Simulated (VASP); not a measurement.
A convergence study with VASP on CoO (space group no. 225 when undisturbed): a few settings are varied, all else stays as given below, so the limit is that of these other settings. One atom is moved off its site, so that forces are finite.

```
CELL_PARAMETERS angstrom
      4.23870     2.11935     2.11935
      2.11935     4.23870     2.11935
      2.11935     2.11935     4.23870
ATOMIC_POSITIONS crystal
  Co 0.00340 0.00340 0.00341
  Co 0.50000 0.50000 0.50000
  O  0.25000 0.25000 0.25000
  O  0.75000 0.75000 0.75000
```
Starting moments (μB, in the order of the record's atoms Co Co O O): 3.0 -3.0 0.0 0.0.

The numbers are results of PBE GGA, VASP's PBE PAW potentials (set 64) (plane waves; VASP), not measurements. The last row used: 400 eV cut-off, 10×10×10 Γ-centred mesh, Fermi-Dirac smearing of 0.050 eV, potentials Co O.

| setting | E (eV/atom) | pressure (GPa) | largest force (eV/Å) | moment (μB) | irreducible k-points |
|---|---|---|---|---|---|
| NBANDS = 15 | -6.6000 | -5.32 | 0.467 | 0.000 | 116 |
| NBANDS = 16 | -6.6024 | -7.22 | 0.548 | 0.004 | 116 |
| NBANDS = 17 | -6.6024 | ? | 0.548 | 0.004 | 116 |
| NBANDS = 18 | -6.6024 | -7.27 | 0.548 | 0.004 | 116 |
| NBANDS = 19 | -6.6024 | -7.26 | 0.548 | 0.004 | 116 |
| NBANDS = 21 | -6.6024 | -7.25 | 0.548 | 0.004 | 116 |
| NBANDS = 25 | -6.6024 | -7.30 | 0.548 | 0.003 | 116 |
| NBANDS = 31 | -6.6024 | -7.26 | 0.548 | 0.003 | 116 |

### Question
Fill in the missing entries.

### Answer

- NBANDS = 17, pressure (GPa): -7.24

VASP warned of too few bands at NBANDS = 15; NBANDS = 16.

Left out are rungs that failed or repeat a setting and relaxations that didn't move; long series are thinned to 24 rows.

The structure is a typed CoO crystal (space group no. 225). The cell was not relaxed at this level, it is distorted from the ideal structure. The spin order is the one that the start imposed; others were not tried in this run. VASP's warning that the highest band is occupied concerns only NBANDS = 15 and 16; from 16 bands on, energy and force no longer change in the digits shown.
